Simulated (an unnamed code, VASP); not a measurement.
# Cross-check of SnPtSe2S2 (1T-SnSSe under 1T-PtSSe, AC) between VASP and the unnamed code, part 2 of 2

Wanted: the spread between two codes on one cell, functional and k mesh. Of the first pair: The structure shown is the start of the unnamed-code relaxation below; VASP solves that cell, so the two are compared at the walk's first step.

VASP 6.6.1 and the unnamed code.

So far: Set-up; the unnamed code: relaxation, PBE with D3(BJ); VASP: single point, PBE with D3(BJ), start cell, pair 1.

### Step 3. VASP: single point, PBE with D3(BJ), start cell, pair 1 (continued)

Level of this step: PBE with D3(BJ); plane waves and PAW (Se, Sn_d, S, Pt) (VASP).

Numbers of over 12 decimals in the logs are rounded to 6 here.

From OUTCAR (step 3):

```text
ion  position               nearest neighbor table
   1  0.667  0.333  0.421-   3 2.44   3 2.44   3 2.44
   2  0.333  0.667  0.533-   6 2.48   6 2.48   6 2.48
   3  0.000  0.000  0.446-   4 2.33   4 2.33   4 2.33   1 2.44   1 2.44   1 2.44
   4  0.333  0.667  0.466-   3 2.33   3 2.33   3 2.33
   5  0.000  0.000  0.579-   6 2.33   6 2.33   6 2.33
   6  0.667  0.333  0.560-   5 2.33   5 2.33   5 2.33   2 2.48   2 2.48   2 2.48

  LATTYP: Found a hexagonal cell.
 ALAT       =     3.7225000000
 C/A-ratio  =    12.2015524513

 Subroutine GETGRP returns: Found  6 space group operations
 (whereof  6 operations were pure point group operations)

The static configuration has the point symmetry C_3v.

 Found     19 irreducible k-points:

   k-points           NKPTS =     19   k-points in BZ     NKDIM =     19   number of bands    NBANDS=     30

   dimension x,y,z NGX =    24 NGY =   24 NGZ =  300
   dimension x,y,z NGXF=    48 NGYF=   48 NGZF=  600

   ENCUT  =  400.0 eV  29.40 Ry    5.42 a.u.   6.07  6.07 74.07*2*pi/ulx,y,z

   NELECT =      48.0000    total number of electrons

 k-points in reciprocal lattice and weights: Automatic mesh
   0.00000000  0.00000000  0.00000000       0.007
   0.08333333  0.00000000  0.00000000       0.042
   0.16666667  0.00000000  0.00000000       0.042
   0.25000000  0.00000000  0.00000000       0.042
   0.33333333  0.00000000  0.00000000       0.042
   0.41666667  0.00000000  0.00000000       0.042
   0.50000000  0.00000000  0.00000000       0.021
   0.08333333  0.08333333  0.00000000       0.042
   0.16666667  0.08333333  0.00000000       0.083
[...]
0.33333333  0.25000000  0.00000000       0.083
   0.33333333  0.33333333  0.00000000       0.014

 dipolmoment           0.000000      0.000000      0.061829 electrons x Angstroem

 average (electrostatic) potential at core
       1 -61.1905       2 -61.4625       3-110.7175       4 -94.8748       5 -94.6211
       6 -77.5755

 E-fermi :  -2.2931

 k-point     1 :       0.0000    0.0000    0.0000
  band No.  band energies     occupation
    ...
     20      -5.1460      2.00000
     21      -3.7473      2.00000
     22      -3.6549      2.00000
     23      -3.6549      2.00000
     24      -3.4867      2.00000
     25      -2.1513      0.11076
     26      -0.5445      0.00000
     27       0.0850      0.00000
     28       0.0850      0.00000
     29       0.7267      0.00000
    ...

 k-point     2 :       0.0833    0.0000    0.0000
  band No.  band energies     occupation
    ...
     20      -4.8336      2.00000
     21      -4.2899      2.00000
     22      -3.6626      2.00000
     23      -3.3616      2.00000
     24      -3.1786      2.00000
     25      -1.7025      0.00001
     26      -0.4838      0.00000
     27      -0.2306      0.00000
     28      -0.0527      0.00000
     29       0.6335      0.00000
    ...

 k-point     3 :       0.1667    0.0000    0.0000
  band No.  band energies     occupation
    ...
     20      -4.5557      2.00000
     21      -4.4138      2.00000
     22      -3.7754      2.00000
     23      -3.2213      2.00000
     24      -2.8421      1.99997
     25      -1.2620      0.00000
     26      -1.1533      0.00000
     27      -0.2879      0.00000
     28      -0.1069      0.00000
     29       1.2462      0.00000
    ...

 Edisp (eV)   -2.02283

  Total      19.94825    19.94825    17.45095     0.00000     0.00000     0.00000
  in kB      58.63614    58.63616    51.29555     0.00000     0.00000     0.00000
  external pressure =       56.19 kB  Pullay stress =        0.00 kB

  energy-cutoff  :      400.00
  volume of cell :      545.07
      direct lattice vectors                 reciprocal lattice vectors
     3.722500000  0.000000000  0.000000000     0.268636669  0.155097432  0.000000000
    -1.861250000  3.223780000  0.000000000     0.000000000  0.310194864  0.000000000
     0.000000000  0.000000000 45.420279000     0.000000000  0.000000000  0.022016597

 POSITION                                       TOTAL-FORCE (eV/Angst)
 -----------------------------------------------------------------------------------
      1.86125      1.07459     19.10000         0.000000      0.000000     -5.839474
     -0.00000      2.14919     24.19787         0.000000      0.000000     -0.583959
      0.00000      0.00000     20.25344         0.000000      0.000000      0.074825
     -0.00000      2.14919     21.14787        -0.000000     -0.000000      5.207311
      0.00000      0.00000     26.32028         0.000000      0.000000      2.809577
      1.86125      1.07459     25.42585        -0.000000     -0.000000     -1.668281
 -----------------------------------------------------------------------------------
    total drift:                               -0.000002      0.000671     -0.000127

  FREE ENERGIE OF THE ION-ELECTRON SYSTEM (eV)
  ---------------------------------------------------
  free  energy   TOTEN  =       -25.3358119986 eV

  energy  without entropy=      -25.3353914761  energy(sigma->0) =      -25.33560174

 vacuum level on the upper side and lower side of the slab         3.174         2.240

 total charge
# of ion       s       p       d       tot
------------------------------------------
    1        1.480   2.538   0.058   4.075
    2        1.498   2.269   0.071   3.838
    3        1.042   1.391  10.337  12.770
    4        1.362   2.524   0.000   3.886
    5        1.350   2.312   0.000   3.663
    6        0.714   0.821   8.063   9.597
--------------------------------------------------
tot          7.445  11.856  18.529  37.830

[... 3 further parts left out ...]
```

### Step 4. Side by side

Known differences besides the potentials themselves: the unnamed code cuts the interaction across the vacuum, VASP repeats the sheet with a dipole correction (LDIPOL); the data sets hold 76 valence electrons in the unnamed code (on its default PAW (the set named soft_2) files) and 48 in VASP; the cutoff is 420 eV in the unnamed code and 400 eV in VASP. Total energies have different zeros and are not compared.

Forces (eV/Å; atoms numbered as in POSCAR):

| atom | unnamed code x, y, z | VASP x, y, z |
| --- | --- | --- |
| Se1 | 0.000, 0.000, -5.821 | 0.000, 0.000, -5.839 |
| Se2 | 0.000, 0.000, -0.587 | 0.000, 0.000, -0.584 |
| Sn3 | 0.000, 0.000, 0.046 | 0.000, 0.000, 0.075 |
| S4 | 0.000, 0.000, 5.219 | 0.000, 0.000, 5.207 |
| S5 | 0.000, 0.000, 2.832 | 0.000, 0.000, 2.810 |
| Pt6 | 0.000, 0.000, -1.690 | 0.000, 0.000, -1.668 |

The forces differ by 11 meV/Å r.m.s., which is 0.6 % of the r.m.s. force of 2.003 eV/Å (both taken over all components). Where the cell holds vacuum, a pressure given here is an average over it and none of the material.

### Step 5. The unnamed code: relaxation, PBE with D3(BJ)

This run makes the geometry at which the two programs are then compared.

The structure compared here is the end of the unnamed-code relaxation.

This is the run of step 2 again, met here at its other cell.

### Step 6. VASP: single point, PBE with D3(BJ), relaxed cell, pair 2

The same cell, functional, mesh and smearing now go to VASP, with its own data sets.

INCAR reads:

```
SYSTEM = SnPtSe2S2
PREC = Accurate
ENCUT = 400
EDIFF = 1E-06
NELM = 120
ISMEAR = -1
SIGMA = 0.05
LREAL = .FALSE.
ALGO = Normal
GGA = PE
IVDW = 12
NBANDS = 30
LASPH = .TRUE.
LORBIT = 11
LWAVE = .FALSE.
LCHARG = .FALSE.
ISIF = 2
LDIPOL = .TRUE.
IDIPOL = 3
DIPOL = 0.5 0.5 0.501
LVHAR = .TRUE.
GGA_COMPAT = .FALSE.
EFERMI = MIDGAP
NELMDL = -8
KPAR = 2
```

POSCAR reads:

```
SnPtSe2S2
1.0
    3.6808980566      0.0000000000      0.0000000000
   -1.8404490283      3.1877512257      0.0000000000
    0.0000000000      0.0000000000     45.4202786646
Se Sn S Pt
2 1 2 1
Direct
    0.6666666667      0.3333333333      0.3950390644
    0.3333333333      0.6666666667      0.5432958593
    0.0000000000      0.0000000000      0.4311896345
    0.3333333333      0.6666666667      0.4638989791
    0.0000000000      0.0000000000      0.5984028784
    0.6666666667      0.3333333333      0.5722352065
```

KPOINTS reads:

```
Automatic mesh
0
Gamma
12 12 1
0 0 0
```

Potentials, in the order of the species: Se, Sn_d, S and Pt (PBE family, release 64).

Command:

```bash
$ mpirun -np 2 vasp_std
```

The log of the run:

```text
[... set-up lines as in an earlier step ...]
 entering main loop
       N       E                     dE             d eps       ncg     rms          rms(c)
DAV:   1     0.365302577805E+03    0.36530E+03   -0.16109E+04  1308   0.102E+03
DAV:   2     0.213482401186E+02   -0.34395E+03   -0.33284E+03  1594   0.233E+02
DAV:   3    -0.268778958526E+02   -0.48226E+02   -0.47314E+02  1402   0.104E+02
DAV:   4    -0.286975221579E+02   -0.18196E+01   -0.17819E+01  1468   0.240E+01
[...]
DAV:  25    -0.272329176006E+02   -0.36264E-05   -0.43029E-08   858   0.906E-04    0.213E-04
DAV:  26    -0.272329221630E+02   -0.45625E-05   -0.93653E-08   840   0.838E-04    0.232E-04
DAV:  27    -0.272329227705E+02   -0.60745E-06   -0.16847E-08   864   0.489E-04
   1 F= -.29024149E+02 E0= -.29023219E+02  d E =-.185944E-02
```

From OUTCAR (step 6):

```text
 Edisp (eV)   -1.79123

  Total      -0.14550    -0.14550    -0.06878     0.00000     0.00000     0.00000
  in kB      -0.43739    -0.43739    -0.20677     0.00000     0.00000     0.00000
  external pressure =       -0.36 kB  Pullay stress =        0.00 kB

 POSITION                                       TOTAL-FORCE (eV/Angst)
 -----------------------------------------------------------------------------------
      1.84045      1.06258     17.94278        -0.000000      0.000000     -0.014862
     -0.00000      2.12517     24.67665         0.000000     -0.000000      0.005404
      0.00000      0.00000     19.58475         0.000000     -0.000000      0.014747
     -0.00000      2.12517     21.07042        -0.000000     -0.000000     -0.000487
      0.00000      0.00000     27.17963        -0.000000      0.000000     -0.029392
      1.84045      1.06258     25.99108         0.000000     -0.000000      0.024590
 -----------------------------------------------------------------------------------
    total drift:                               -0.000001     -0.000001     -0.000512

  FREE ENERGIE OF THE ION-ELECTRON SYSTEM (eV)
  ---------------------------------------------------
  free  energy   TOTEN  =       -29.0241486853 eV

  energy  without entropy=      -29.0222892469  energy(sigma->0) =      -29.02321897

[... 1 part as in an earlier step ...]

[... 2 further parts left out ...]
[key lines of the parts left out:]
E-fermi :  -2.8670
```

### Step 7. Side by side

What differs besides the data sets and the points named for the pairs above, as far as they apply: the data sets hold 76 valence electrons in the unnamed code (on its default PAW (the set named soft_2) files) and 48 in VASP. Total energies have different zeros and are not compared.

Both answers:

| quantity | unnamed code | VASP | difference |
| --- | --- | --- | --- |
| gap on the k mesh (eV) | 0.333 | 0.344 | -0.011 |

The largest component of a force difference here is 29 meV/Å. A gap on the mesh is an upper bound, since the band edges may lie between its points; neither run holds spin-orbit coupling, which can move the band edges of a compound of Pt. Where the cell holds vacuum, a pressure given here is an average over it and none of the material.

### Step 8. Outcome

```
r.m.s. force difference (single point, PBE with D3(BJ), start cell, pair 1)           : 0.57 % of the r.m.s. force
difference in gap on the k mesh (single point, PBE with D3(BJ), relaxed cell, pair 2) : -0.011 eV
r.m.s. force difference (single point, PBE with D3(BJ), relaxed cell, pair 2)         : 10 meV/Å
```

**Reading.** The r.m.s. force difference is 10 meV/Å (single point, PBE with D3(BJ), relaxed cell, pair 2), within the 12 meV/Å picked in this series as the mark of a large difference. The data sets hold unlike numbers of valence electrons (76 in the unnamed code and 48 in VASP), so part of the differences may come from the potentials. Such differences can come from data sets, numerical settings and the points named under the comparisons, not from the functional's error against experiment.

[Lines on the potential files, build, host, timing and source positions are cut from VASP's logs without a mark.]

[Logs are printed without paths, hosts, clocks, repeated set-up lines and the standing remarks that a program may print on its own settings, such as how far it seeks lower states.]

[Hosts, paths, dates, database ids (printed as entryN), source tags and the programs' standing remarks are cut or masked in the printed files.]

[VASP runs that did not converge can be left out without a line of their own.]
